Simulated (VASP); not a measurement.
VASP runs on BeTe (zinc blende) share one base input (PBE GGA, plane waves, VASP's PBE PAW potentials (set 64)) and change the settings named in each case.

INCAR:
```
SYSTEM=BeTe
PREC=Accurate; ENCUT=400; LREAL=.False.
LASPH=.True.
EDIFF=1E-6; NELM=100; ALGO=Normal
LMAXMIX=4
ISMEAR=0; SIGMA=0.05
GGA=PE
ISIF=2
LWAVE=.False.; LCHARG=.False.
```

File POSCAR:
```
BeTe
1
    0.0000000000     2.8713000000     2.8713000000
    2.8713000000     0.0000000000     2.8713000000
    2.8713000000     2.8713000000     0.0000000000
Be Te
1 1
Direct
  0.0000000000   0.0000000000   0.0000000000
  0.2500000000   0.2500000000   0.2500000000
```

### KPOINTS
```
Automatic mesh
0
Gamma
7 7 7
0 0 0
```

POTCAR, in this order: Be Te (PBE.64 set). Program: vasp_std.

```csv
change,E(σ→0) (eV/atom),pressure (GPa),plane waves
base run,-3.8055,-2.04,881
ENCUT = 175,-3.7873,-2.52,262
ENCUT = 200,-3.7991,-2.27,311
ENCUT = 250,-3.8047,-2.06,436
ENCUT = 375,-3.8054,-2.04,801
ENCUT = 425,-3.8055,-2.04,952
ENCUT = 575,-3.8057,-2.03,1498
ENCUT = 600,-3.8057,-2.03,1600
```
  The pressure carries a Pulay error in the rows ENCUT = 175; ENCUT = 200; ENCUT = 250.

The compound is BeTe in the zinc blende structure. The cell was not relaxed at this level.
